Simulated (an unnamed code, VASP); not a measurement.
# SnH5CBr3N2 (CH(NH2)2SnBr3) in two plane-wave programs, part 2 of 2

Aim: how closely do two programs agree when they are given the same cell, functional and k mesh? The cell is generated by rule, not measured, and may not be a known phase. The cell is taken from a series of runs on this material, whose earlier steps may have relaxed, scaled, displaced or heated it; both programs get it as it stands.

VASP 6.6.1 and the unnamed code.

So far: Set-up; the unnamed code: single point, HSE06.

## Step 3: VASP: single point, HSE06

Level of this step: HSE06; plane waves and PAW (C, H, N, Sn_d, Br); invented cell (VASP).

The same cell, functional and mesh now go to VASP, with its own data sets.

Lines of VASP's logs that name or quote its potential files are left out.

The run reads the wave functions of an earlier VASP run, which isn't shown here.

INCAR reads:

```
SYSTEM = SnH5CBr3N2
PREC = Accurate
ENCUT = 520
EDIFF = 1E-06
NELM = 100
ISMEAR = 0
SIGMA = 0.01
LREAL = .FALSE.
ALGO = Normal
LHFCALC = .TRUE.
AEXX = 0.25
GGA = PE
HFSCREEN = 0.208
LASPH = .TRUE.
NBANDS = 39
PRECFOCK = Fast
LORBIT = 11
LWAVE = .FALSE.
LCHARG = .FALSE.
KPAR = 8
NCORE = 2
ISIF = 2
```

POSCAR reads:

```
SnH5CBr3N2
1.0
    5.9650402997      0.0139485565      0.4905424432
    0.0139485565      5.9770895952     -0.0193469738
    0.4905424432     -0.0193469738      5.9655557176
C H N Sn Br
1 5 2 1 3
Direct
    0.9775404515      0.9395827893      0.0243059134
    0.9205923424      0.7749073919      0.0865591740
    0.7573282442      0.9427134544      0.8001005164
    0.2094024073      0.9552630306      0.2365187075
    0.9273978723      0.1788159711      0.7913101401
    0.2072322860      0.1868091371      0.0627159899
    0.8798313547      0.0279401068      0.8647150535
    0.1387425560      0.0349695132      0.1145529407
    0.4927506775      0.4988571491      0.5053532406
    0.4646301024      0.5073658856      0.9744513293
    0.4985847295      0.9672156500      0.4988518850
    0.0248636346      0.5004252111      0.5377023858
```

KPOINTS reads:

```
Automatic mesh
0
Gamma
4 4 4
0 0 0
```

PAW data sets: C, H, N, Sn_d and Br (PBE family, release 64).

The run is started by

```console
mpirun -np 16 vasp_std
```

Numbers of over 12 decimals in the logs are rounded to 6 here.

What it wrote:

```text
[banner, memory and clock lines left out]
running   16 mpi-ranks, on    1 nodes
 distrk:  each k-point on    2 cores,    8 groups
 distr:  one band on    2 cores,    1 groups

 POSCAR found type information on POSCAR C H N SnBr
 POSCAR found :  5 types and      12 ions
 LDA part: xc-table for (Slater+PW92), standard interpolation
 found WAVECAR, reading the header
 POSCAR, INCAR and KPOINTS ok, starting setup
 FFT: planning ... GRIDC
 FFT: planning ... GRID_SOFT
 FFT: planning ... GRID
 reading WAVECAR
 the WAVECAR file was read successfully
 initial charge from wavefunction
 entering main loop
       N       E                     dE             d eps       ncg     rms          rms(c)
DAV:   1    -0.680751585635E+02   -0.68075E+02   -0.84937E-01  3081   0.590E+00    0.126E+00
DAV:   2    -0.680836373703E+02   -0.84788E-02   -0.77152E-02  3488   0.124E+00    0.839E-01
DAV:   3    -0.680793013210E+02    0.43360E-02   -0.10537E-02  3832   0.506E-01    0.499E-01
DAV:   4    -0.680788358061E+02    0.46551E-03   -0.22681E-03  3464   0.227E-01    0.307E-01
DAV:   5    -0.680786445691E+02    0.19124E-03   -0.20291E-04  3864   0.832E-02    0.182E-01
DAV:   6    -0.680785665642E+02    0.78005E-04   -0.83895E-05  3561   0.490E-02    0.105E-01
DAV:   7    -0.680785448620E+02    0.21702E-04   -0.24616E-05  3544   0.263E-02    0.594E-02
DAV:   8    -0.680785383054E+02    0.65566E-05   -0.59221E-06  3489   0.131E-02    0.341E-02
DAV:   9    -0.680785367840E+02    0.15214E-05   -0.19795E-06  2848   0.778E-03    0.198E-02
DAV:  10    -0.680785366282E+02    0.15578E-06   -0.78362E-07  2306   0.517E-03
   1 F= -.68078537E+02 E0= -.68078537E+02  d E =-.243461E-37
```

OUTCAR, selected parts (step 3):

```text
ion  position               nearest neighbor table
   1  0.978  0.940  0.024-   2 1.09   8 1.31   7 1.31
   2  0.921  0.775  0.087-   1 1.09
   3  0.757  0.943  0.800-   7 1.02
   4  0.209  0.955  0.237-   8 1.02
   5  0.927  0.179  0.791-   7 1.03
   6  0.207  0.187  0.063-   8 1.03
   7  0.880  0.028  0.865-   3 1.02   5 1.03   1 1.31
   8  0.139  0.035  0.115-   4 1.02   6 1.03   1 1.31
   9  0.493  0.499  0.505-  12 2.78  10 2.79  11 2.80  11 3.18  10 3.21  12 3.22
  10  0.465  0.507  0.974-   9 2.79   9 3.21
  11  0.499  0.967  0.499-   9 2.80   9 3.18
  12  0.025  0.500  0.538-   9 2.78   9 3.22

  LATTYP: Found a triclinic cell.
 ALAT       =     5.9851927478
 B/A-ratio  =     1.5254210034
 C/A-ratio  =     2.7655940154
 COS(alpha) =     0.0003604234
 COS(beta)  =     0.6034444467
 COS(gamma) =     0.7626525911

 Subroutine GETGRP returns: Found  1 space group operations
 (whereof  1 operations were pure point group operations)

The static configuration has the point symmetry C_1 .

 Found     36 irreducible k-points:

   k-points           NKPTS =     36   k-points in BZ     NKDIM =     64   number of bands    NBANDS=     39

   dimension x,y,z NGX =    48 NGY =   48 NGZ =   48
   dimension x,y,z NGXF=    96 NGYF=   96 NGZF=   96

   ENCUT  =  520.0 eV  38.22 Ry    6.18 a.u.  11.13 11.11 11.13*2*pi/ulx,y,z

   NELECT =      54.0000    total number of electrons

 k-points in reciprocal lattice and weights: Automatic mesh
   0.00000000  0.00000000  0.00000000       0.016
   0.25000000  0.00000000  0.00000000       0.031
   0.50000000  0.00000000  0.00000000       0.016
   0.00000000  0.25000000 -0.00000000       0.031
   0.25000000  0.25000000  0.00000000       0.031
   0.50000000  0.25000000  0.00000000       0.031
  -0.25000000  0.25000000  0.00000000       0.031
   0.00000000  0.50000000 -0.00000000       0.016
   0.25000000  0.50000000  0.00000000       0.031
[...]
0.25000000  0.50000000  0.50000000       0.031
   0.50000000  0.50000000  0.50000000       0.016

  exchange ACFDT corr.  =         0.00000000  see jH, gK, PRB 81, 115126

 average (electrostatic) potential at core
       1 -52.4589       2 -33.6958       3 -34.7042       4 -34.6826       5 -34.6797
       6 -34.6854       7 -64.1489       8 -64.1447       9 -99.9251      10 -60.4048
      11 -60.4536      12 -60.4046

 E-fermi :   0.9640

 k-point     1 :       0.0000    0.0000    0.0000
  band No.  band energies     occupation
    ...
     23      -1.8661      2.00000
     24      -1.7323      2.00000
     25      -1.7003      2.00000
     26      -1.6654      2.00000
     27      -1.2301      2.00000
     28       4.6471      0.00000
     29       5.3793      0.00000
     30       6.3590      0.00000
     31       6.9911      0.00000
     32       7.0339      0.00000
    ...

 k-point     2 :       0.2500    0.0000    0.0000
  band No.  band energies     occupation
    ...
     23      -1.8889      2.00000
     24      -1.7981      2.00000
     25      -1.7244      2.00000
     26      -1.6248      2.00000
     27      -1.1847      2.00000
     28       4.6734      0.00000
     29       5.0938      0.00000
     30       5.8942      0.00000
     31       6.5457      0.00000
     32       6.7363      0.00000
    ...

 k-point     3 :       0.5000    0.0000    0.0000
  band No.  band energies     occupation
    ...
     23      -1.8470      2.00000
     24      -1.8277      2.00000
     25      -1.7223      2.00000
     26      -1.6006      2.00000
     27      -0.7052      2.00000
     28       3.7236      0.00000
     29       4.6868      0.00000
     30       6.1982      0.00000
     31       6.5954      0.00000
     32       6.6359      0.00000
    ...

  Total       -0.3365755     -0.4290635     -0.3133725     -0.4684028      0.4681396     -0.8403911
  in kB       -2.5526618     -3.2541109     -2.3766856     -3.5524689      3.5504727     -6.3737096
  external PRESSURE =      -2.7278194 kB  Pullay stress =       0.0000000 kB

  energy-cutoff  :      520.00
  volume of cell :      211.25
      direct lattice vectors                 reciprocal lattice vectors
     5.965040300  0.013948557  0.490542443     0.168785971 -0.000438820 -0.013880546
     0.013948557  5.977089595 -0.019346974    -0.000438820  0.167308403  0.000578684
     0.490542443 -0.019346974  5.965555718    -0.013880546  0.000578684  0.168772239

 POSITION                                       TOTAL-FORCE (eV/Angst)
 -----------------------------------------------------------------------------------
      5.85610      5.62914      0.60635         0.097387      0.262595     -0.100918
      5.54464      4.64286      0.95297         0.070014      0.246624     -0.082961
      4.92313      5.62977      5.12631         0.315017      0.189695      0.204107
      1.37844      5.70804      1.49520        -0.224173      0.174644     -0.320054
      5.92263      1.06643      5.17207        -0.085157     -0.375214      0.199110
      1.26952      1.11825      0.47218        -0.185538     -0.375652      0.093706
      5.67280      0.16254      5.58956         0.102362     -0.061587      0.102880
      0.88429      0.20873      0.75075        -0.104807     -0.072867     -0.086623
      3.19413      2.97881      3.24678        -0.103946      0.090882      0.103407
      3.25662      3.02020      6.03125        -0.007691      0.012421     -0.127645
      3.23228      5.77844      3.20179        -0.003388     -0.108993      0.007699
      0.41906      2.98103      3.21021         0.129920      0.017453      0.007293
 -----------------------------------------------------------------------------------
    total drift:                               -0.011045      0.008087      0.003633

  FREE ENERGIE OF THE ION-ELECTRON SYSTEM (eV)
  ---------------------------------------------------
  free  energy   TOTEN  =       -68.0785366282 eV

  energy  without entropy=      -68.0785366282  energy(sigma->0) =      -68.07853663

 total charge
# of ion       s       p       d       tot
------------------------------------------
    1        0.881   1.739   0.000   2.620
    2        0.638   0.049   0.000   0.688
    3        0.613   0.090   0.000   0.704
    4        0.612   0.090   0.000   0.702
    5        0.607   0.088   0.000   0.695
    6        0.608   0.088   0.000   0.696
    7        1.225   2.828   0.000   4.053
    8        1.225   2.828   0.000   4.053
    9        1.459   0.562   9.997  12.018
   10        1.607   3.288   0.009   4.903
   11        1.607   3.292   0.009   4.907
   12        1.607   3.287   0.009   4.903
--------------------------------------------------
tot         12.689  18.231  10.023  40.943

[... 3 further parts left out ...]
```

The run ends at a pressure of -0.27 GPa, with forces up to 0.43 eV/Å.

## Step 4: Comparison

Known differences besides the potentials themselves: exact exchange at q = 0 is treated differently, which shows on coarse meshes; VASP keeps PBE cores, the unnamed code makes them for the functional; fixed occupations in the unnamed code, narrow Gaussian smearing in VASP; the cutoff is 420 eV in the unnamed code and 520 eV in VASP; VASP takes a coarser grid for exact exchange (PRECFOCK = Fast). Total energies have different zeros and are not compared.

The two programs side by side:

```csv
quantity,unnamed code,VASP,difference
gap on the k mesh (eV),1.957,1.946,+0.011
```

A gap on the mesh is an upper bound, since the band edges may lie between its points.

## Step 5: Outcome

```yaml
difference_in_gap_on_the_k_mesh_single_point_hse06: 0.011 eV
```

**Reading.** The difference in gap on the k mesh is 0.011 eV (single point, HSE06), within the 0.08 eV picked in this series as the mark of a large difference. Such differences can come from data sets, numerical settings and the points named under the comparisons, not from the functional's error against experiment.

[Lines on the potential files, build, host, timing and source positions are cut from VASP's logs without a mark.]

[Logs are printed without paths, hosts, clocks, repeated set-up lines and the standing remarks that a program may print on its own settings, such as how far it seeks lower states.]

[Hosts, paths, dates, database ids (printed as entryN), source tags and the programs' standing remarks are cut or masked in the printed files.]

[VASP runs that did not converge can be left out without a line of their own.]
